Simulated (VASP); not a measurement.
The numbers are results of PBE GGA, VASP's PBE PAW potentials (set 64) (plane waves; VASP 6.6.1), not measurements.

The input files of a VASP run:

INCAR:
```
ALGO = Normal
EDIFF = 1E-6
EDIFFG = -0.02
ENCUT = 500
GGA = PE
IBRION = 2
ISIF = 3
ISMEAR = 0
LASPH = .TRUE.
LCHARG = .FALSE.
LMAXMIX = 4
LREAL = .FALSE.
LWAVE = .FALSE.
NELM = 100
NSW = 40
PREC = Accurate
SIGMA = 0.05
SYSTEM = CdI2
```

POSCAR:
```
CdI2
1
    2.1651461869    -3.7501435076     0.0000000000
    2.1651461869     3.7501435076    -0.0000000000
    0.0000000000     0.0000000000     7.4081580072
Cd I
1 2
Direct
  1.0000000000   0.0000000000   0.0000000000
  0.3333330000   0.6666670000   0.2318990081
  0.6666670000   0.3333330000   0.7681009919
```

File KPOINTS:
```
Automatic mesh
0
Gamma
6 6 3
0 0 0
```

POTCAR, in this order: Cd I (PBE.64 set). Program: vasp_std.

What VASP printed:

OUTCAR:
```
 ion  position               nearest neighbor table
   1  0.000  0.000  0.000-   2 3.03   3 3.03   3 3.03   2 3.03   3 3.03   2 3.03
   2  0.333  0.667  0.232-   1 3.03   1 3.03   1 3.03
   3  0.667  0.333  0.768-   1 3.03   1 3.03   1 3.03
  LATTYP: Found a hexagonal cell.
 ALAT       =     4.3302926389
 C/A-ratio  =     1.7107753736
 Subroutine PRICEL returns:
 Original cell was already a primitive cell.
 Subroutine GETGRP returns: Found 12 space group operations
The static configuration has the point symmetry D_3d.
The dynamic configuration has the point symmetry D_3d.
 Subroutine INISYM returns: Found 12 space group operations
 Subroutine IBZKPT returns following result:
 Found     17 irreducible k-points:

 Following reciprocal coordinates:
            Coordinates               Weight
  0.000000  0.000000  0.000000      1.000000
  0.166667 -0.000000  0.000000      6.000000
  0.333333 -0.000000  0.000000      6.000000
  0.500000 -0.000000  0.000000      3.000000
  0.166667  0.166667  0.000000      6.000000
  0.333333  0.166667  0.000000     12.000000
  0.333333  0.333333  0.000000      2.000000
  0.000000  0.000000  0.333333      2.000000
  0.166667 -0.000000  0.333333      6.000000
 -0.000000  0.166667  0.333333      6.000000
  0.333333 -0.000000  0.333333      6.000000
 -0.000000  0.333333  0.333333      6.000000
  0.500000 -0.000000  0.333333      6.000000
  0.166667  0.166667  0.333333     12.000000
  0.333333  0.166667  0.333333     12.000000
 -0.166667  0.500000  0.333333     12.000000
  0.333333  0.333333  0.333333      4.000000
   k-points           NKPTS =     17   k-points in BZ     NKDIM =     17   number of bands    NBANDS=     17
   number of dos      NEDOS =    301   number of ions     NIONS =      3
   total plane-waves  NPLWV =  55296
   dimension x,y,z NGX =    32 NGY =   32 NGZ =   54
   dimension x,y,z NGXF=    64 NGYF=   64 NGZF=  108
   ions per type =               1   2
   PREC   = accura    normal or accurate (medium, high low for compatibility)
   ISTART =      0    job   : 0-new  1-cont  2-samecut
   ICHARG =      2    charge: 1-file 2-atom 10-const
   ISPIN  =      1    spin polarized calculation?
   LNONCOLLINEAR =      F non collinear calculations
   LSORBIT =      F    spin-orbit coupling
   INIWAV =      1    electr: 0-lowe 1-rand  2-diag
   ENCUT  =  500.0 eV  36.75 Ry    6.06 a.u.   7.90  7.90 13.51*2*pi/ulx,y,z
   NELM   =    100;   NELMIN=  2; NELMDL= -5     # of ELM steps
   EDIFF  = 0.1E-05   stopping-criterion for ELM
   LREAL  =      F    real-space projection
   NLSPLINE    = F    spline interpolate recip. space projectors
   LMAXMIX     =    4 max onsite mixed and CHGCAR
   VOSKOWN=      0    Vosko Wilk Nusair interpolation
   EDIFFG = -.2E-01   stopping-criterion for IOM
   NSW    =     40    number of steps for IOM
   NBLOCK =      1;   KBLOCK =     40    inner block; outer block
   IBRION =      2    ionic relax: 0-MD 1-quasi-New 2-CG
   NFREE  =      1    steps in history (QN), initial steepest desc. (CG)
   ISIF   =      3    stress and relaxation
   ISYM   =      2    0-nonsym 1-usesym 2-fastsym
   TEIN   =    0.0    initial temperature
   TEBEG  =    0.0;   TEEND  =   0.0 temperature during run
   SMASS  =  -3.00    Nose mass-parameter (am)
   PSTRESS=    0.0 pullay stress
   NELECT =      26.0000    total number of electrons
   EFERMI =   0.00;   METHOD = LEGACY
   ISMEAR =     0;   SIGMA  =   0.05  broadening in eV -4-tet -1-fermi 0-gaus
   IALGO  =     38    algorithm
   LDIAG  =      T    sub-space diagonalisation (order eigenvalues)
   IMIX   =      4    mixing-type and parameters
     AMIX     =   0.40;   BMIX     =  1.00
     AMIX_MAG =   1.60;   BMIX_MAG =  1.00
     AMIN     =   0.10
...
```

### OSZICAR
```
       N       E                     dE             d eps       ncg     rms          rms(c)
DAV:   1     0.158738063099E+03    0.15874E+03   -0.11188E+04   578   0.125E+03
DAV:   2     0.287674994187E+01   -0.15586E+03   -0.15309E+03   721   0.271E+02
DAV:   3    -0.577222200425E+01   -0.86490E+01   -0.86375E+01   680   0.666E+01
DAV:   4    -0.590499219017E+01   -0.13277E+00   -0.13276E+00   898   0.746E+00
DAV:   5    -0.590575929898E+01   -0.76711E-03   -0.76710E-03   750   0.509E-01    0.593E+00
DAV:   6    -0.557408509959E+01    0.33167E+00   -0.71899E-01   614   0.866E+00    0.504E+00
DAV:   7    -0.554600161532E+01    0.28083E-01   -0.22807E-01   695   0.309E+00    0.216E+00
DAV:   8    -0.554581176559E+01    0.18985E-03   -0.27670E-02   638   0.198E+00    0.394E-01
DAV:   9    -0.554572001029E+01    0.91755E-04   -0.31443E-03   712   0.635E-01    0.116E-01
DAV:  10    -0.554573738322E+01   -0.17373E-04   -0.38267E-04   647   0.209E-01    0.359E-02
DAV:  11    -0.554575396105E+01   -0.16578E-04   -0.40110E-05   705   0.553E-02    0.166E-02
DAV:  12    -0.554575428738E+01   -0.32634E-06   -0.20426E-06   642   0.128E-02
   1 F= -.55457543E+01 E0= -.55457543E+01  d E =-.554575E+01
       N       E                     dE             d eps       ncg     rms          rms(c)
DAV:   1    -0.555181026426E+01   -0.60563E-02   -0.12981E-01   605   0.353E+00    0.538E-01
DAV:   2    -0.554697913510E+01    0.48311E-02   -0.11974E-02   604   0.131E+00    0.185E-01
DAV:   3    -0.554627065637E+01    0.70848E-03   -0.15857E-03   640   0.321E-01    0.154E-01
DAV:   4    -0.554612259961E+01    0.14806E-03   -0.23065E-04   629   0.821E-02    0.459E-02
DAV:   5    -0.554610836875E+01    0.14231E-04   -0.60588E-05   661   0.743E-02    0.213E-02
DAV:   6    -0.554610857990E+01   -0.21115E-06   -0.67516E-06   644   0.285E-02
   2 F= -.55461086E+01 E0= -.55461086E+01  d E =-.354293E-03
       N       E                     dE             d eps       ncg     rms          rms(c)
DAV:   1    -0.554616004728E+01   -0.51679E-04   -0.10892E-03   622   0.324E-01    0.488E-02
DAV:   2    -0.554612020127E+01    0.39846E-04   -0.10154E-04   606   0.120E-01    0.165E-02
DAV:   3    -0.554611387140E+01    0.63299E-05   -0.13681E-05   647   0.298E-02    0.139E-02
DAV:   4    -0.554611176577E+01    0.21056E-05   -0.18857E-06   372   0.777E-03    0.343E-03
DAV:   5    -0.554611138332E+01    0.38245E-06   -0.63411E-07   295   0.689E-03
   3 F= -.55461114E+01 E0= -.55461114E+01  d E =-.357096E-03
       N       E                     dE             d eps       ncg     rms          rms(c)
DAV:   1    -0.554639496792E+01   -0.28320E-03   -0.11076E-02   578   0.795E-01    0.103E-01
DAV:   2    -0.554626293620E+01    0.13203E-03   -0.52697E-04   590   0.246E-01    0.354E-02
DAV:   3    -0.554623017791E+01    0.32758E-04   -0.54421E-05   664   0.585E-02    0.259E-02
DAV:   4    -0.554621903017E+01    0.11148E-04   -0.18627E-05   637   0.286E-02    0.820E-03
DAV:   5    -0.554621855456E+01    0.47561E-06   -0.14181E-06   404   0.104E-02
   4 F= -.55462186E+01 E0= -.55462186E+01  d E =-.107171E-03
       N       E                     dE             d eps       ncg     rms          rms(c)
DAV:   1    -0.554811700724E+01   -0.18980E-02   -0.99440E-02   578   0.238E+00    0.312E-01
DAV:   2    -0.554691217628E+01    0.12048E-02   -0.47426E-03   588   0.739E-01    0.107E-01
DAV:   3    -0.554661882637E+01    0.29335E-03   -0.48699E-04   661   0.176E-01    0.781E-02
DAV:   4    -0.554652623956E+01    0.92587E-04   -0.17014E-04   634   0.865E-02    0.247E-02
DAV:   5    -0.554652379355E+01    0.24460E-05   -0.13961E-05   707   0.313E-02    0.173E-02
DAV:   6    -0.554652412070E+01   -0.32715E-06   -0.27743E-06   465   0.125E-02
   5 F= -.55465241E+01 E0= -.55465241E+01  d E =-.412737E-03
       N       E                     dE             d eps       ncg     rms          rms(c)
DAV:   1    -0.555336330218E+01   -0.68395E-02   -0.39541E-01   578   0.475E+00    0.625E-01
DAV:   2    -0.554858525799E+01    0.47780E-02   -0.18829E-02   587   0.147E+00    0.214E-01
DAV:   3    -0.554742350989E+01    0.11617E-02   -0.18956E-03   659   0.346E-01    0.157E-01
DAV:   4    -0.554705522792E+01    0.36828E-03   -0.68884E-04   634   0.175E-01    0.498E-02
DAV:   5    -0.554704727412E+01    0.79538E-05   -0.57422E-05   707   0.631E-02    0.345E-02
DAV:   6    -0.554704936669E+01   -0.20926E-05   -0.11154E-05   582   0.242E-02    0.371E-03
DAV:   7    -0.554704961157E+01   -0.24488E-06   -0.11427E-06   442   0.863E-03
   6 F= -.55470496E+01 E0= -.55470496E+01  d E =-.938228E-03
       N       E                     dE             d eps       ncg     rms          rms(c)
DAV:   1    -0.557256670479E+01   -0.25517E-01   -0.15634E+00   578   0.945E+00    0.126E+00
DAV:   2    -0.555390148283E+01    0.18665E-01   -0.74005E-02   579   0.293E+00    0.431E-01
DAV:   3    -0.554934035152E+01    0.45611E-02   -0.72606E-03   667   0.674E-01    0.315E-01
DAV:   4    -0.554782892075E+01    0.15114E-02   -0.27844E-03   626   0.347E-01    0.102E-01
DAV:   5    -0.554779615140E+01    0.32769E-04   -0.23517E-04   715   0.126E-01    0.700E-02
DAV:   6    -0.554780588118E+01   -0.97298E-05   -0.43646E-05   584   0.475E-02    0.755E-03
DAV:   7    -0.554780653936E+01   -0.65817E-06   -0.50235E-06   716   0.152E-02
   7 F= -.55478065E+01 E0= -.55478065E+01  d E =-.169516E-02
       N       E                     dE             d eps       ncg     rms          rms(c)
DAV:   1    -0.564360411839E+01   -0.95798E-01   -0.61071E+00   578   0.187E+01    0.254E+00
DAV:   2    -0.557251766629E+01    0.71086E-01   -0.28717E-01   578   0.578E+00    0.867E-01
DAV:   3    -0.555487774820E+01    0.17640E-01   -0.26543E-02   682   0.129E+00    0.636E-01
DAV:   4    -0.554845547852E+01    0.64223E-02   -0.11565E-02   625   0.685E-01    0.213E-01
DAV:   5    -0.554830042068E+01    0.15506E-03   -0.94069E-04   731   0.244E-01    0.144E-01
DAV:   6    -0.554834461998E+01   -0.44199E-04   -0.17873E-04   585   0.955E-02    0.154E-02
DAV:   7    -0.554834545430E+01   -0.83432E-06   -0.26022E-05   680   0.334E-02    0.132E-02
DAV:   8    -0.554835350450E+01   -0.80502E-05   -0.60412E-06   606   0.175E-02    0.443E-03
DAV:   9    -0.554835622113E+01   -0.27166E-05   -0.28738E-06   503   0.109E-02    0.277E-03
DAV:  10    -0.554835631137E+01   -0.90246E-07   -0.24828E-07   500   0.388E-03
   8 F= -.55483563E+01 E0= -.55483563E+01  d E =-.224493E-02
       N       E                     dE             d eps       ncg     rms          rms(c)
DAV:   1    -0.554780806694E+01    0.54815E-03   -0.20151E-01   579   0.225E+00    0.200E-01
DAV:   2    -0.554840278514E+01   -0.59472E-03   -0.82684E-03   715   0.491E-01    0.727E-02
DAV:   3    -0.554836045727E+01    0.42328E-04   -0.10678E-04   714   0.757E-02    0.491E-02
DAV:   4    -0.554834022334E+01    0.20234E-04   -0.29360E-05   712   0.396E-02    0.151E-02
DAV:   5    -0.554833969188E+01    0.53146E-06   -0.62569E-06   673   0.174E-02
   9 F= -.55483397E+01 E0= -.55483397E+01  d E =0.166195E-04
       N       E                     dE             d eps       ncg     rms          rms(c)
DAV:   1    -0.554837548317E+01   -0.35260E-04   -0.51192E-02   579   0.113E+00    0.981E-02
DAV:   2    -0.554852496919E+01   -0.14949E-03   -0.21162E-03   715   0.248E-01    0.379E-02
DAV:   3    -0.554851334738E+01    0.11622E-04   -0.27547E-05   706   0.386E-02    0.257E-02
DAV:   4    -0.554850726582E+01    0.60816E-05   -0.74375E-06   719   0.201E-02    0.801E-03
DAV:   5    -0.554850656169E+01    0.70413E-06   -0.14986E-06   378   0.895E-03
  10 F= -.55485066E+01 E0= -.55485066E+01  d E =-.150250E-03
```

**OUTCAR**
```
------------------------ aborting loop because EDIFF is reached ----------------------------------------
  FORCE on cell =-STRESS in cart. coord.  units (eV):
  Direction    XX          YY          ZZ          XY          YZ          ZX
  --------------------------------------------------------------------------------------
  Total        0.0492869      0.0492869      0.0109280     -0.0000000      0.0000000      0.0000000
  in kB        0.6290325      0.6290326      0.1394711     -0.0000000      0.0000000      0.0000000
  external PRESSURE =       0.4658454 kB  Pullay stress =       0.0000000 kB
  volume of cell :      125.54
      direct lattice vectors                 reciprocal lattice vectors
     2.165242284 -3.750309953 -0.000000000     0.230921040 -0.133322314 -0.000000000
     2.165242284  3.750309953  0.000000000     0.230921040  0.133322314 -0.000000000
     0.000000000  0.000000000  7.729744695    -0.000000000 -0.000000000  0.129370379
  FREE ENERGIE OF THE ION-ELECTRON SYSTEM (eV)
  ---------------------------------------------------
  free  energy   TOTEN  =        -5.5485065617 eV

  energy  without entropy=       -5.5485065617  energy(sigma->0) =       -5.54850656

 reached required accuracy - stopping structural energy minimisation
```
(Selected blocks of OUTCAR.)

File CONTCAR:
```
CdI2
   1.00000000000000
     2.1652422843044676   -3.7503099531935309   -0.0000000000000003
     2.1652422843044667    3.7503099531935309    0.0000000000000003
     0.0000000000000003    0.0000000000000004    7.7297446954376490
  Cd              I
     1     2
Direct
     0.0000000000000000    0.0000000000000000    0.0000000000000000
     0.3333330000000032    0.6666669999999968    0.2226820162208240
     0.6666669999999968    0.3333330000000032    0.7773179837791759
```

Energy and stress use the plane-wave basis of the starting cell. Without a dispersion term in the relaxation, distances and binding between the weakly bound layers, chains or molecules are unreliable, and so is what depends on them.

The compound is CdI2 in the 1T layered structure. This run relaxes it. Symmetry was kept, so distortions that lower it aren't found.
